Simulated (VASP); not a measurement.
Input:

ZnS has the cubic space group F-43m (No. 216), the zinc blende structure, Pearson symbol cF8. Cell: a = 5.441 Å, b = 5.441 Å, c = 5.441 Å, α = 90.00°, β = 90.00°, γ = 90.00°. Zn on 4a has 4 S at 2.356 Å (tetrahedral). S on 4c is coordinated by 4 Zn at 2.356 Å (tetrahedral). (Neighbours: up to the widest gap in distance over summed covalent radii, below 1.35, at either atom; cation-cation and far metal-metal contacts left out.)
(The calculation used a cell of 2 atoms; values per cell refer to that cell.)

The numbers are results of PBE GGA, VASP's PBE PAW potentials (set 64) (plane waves; VASP), not measurements. Run with 480 eV cut-off, 8×8×8 Γ-centred mesh, Gaussian smearing of 0.050 eV, potentials Zn S.

Each relaxation starts from this cell, which is not at zero pressure but already under 0.22 GPa at this level, so the changes below are smaller than those from a fully relaxed cell; other phases were not tried.

### Question
The cell is relaxed at 1 GPa. What happens?

### Answer
The volume per atom goes from 20.14 to 19.92 Å³ (-1.1 %), and the cell becomes a = b = c = 5.4213 Å, α = β = γ = 90.00°, space group F-43m. The gap on the mesh goes from 2.02 to 2.07 eV.

### Question
The cell is relaxed at 20 GPa. What happens?

### Answer
The volume per atom goes from 20.14 to 16.72 Å³ (-17.0 %), and the cell becomes a = b = c = 5.1138 Å, α = β = γ = 90.00°, space group F-43m. The gap on the mesh goes from 2.02 to 2.87 eV.

Failed runs are left out, and for metals the shear rows, which the mesh's noise covers.

The compound is ZnS in the zinc blende structure.
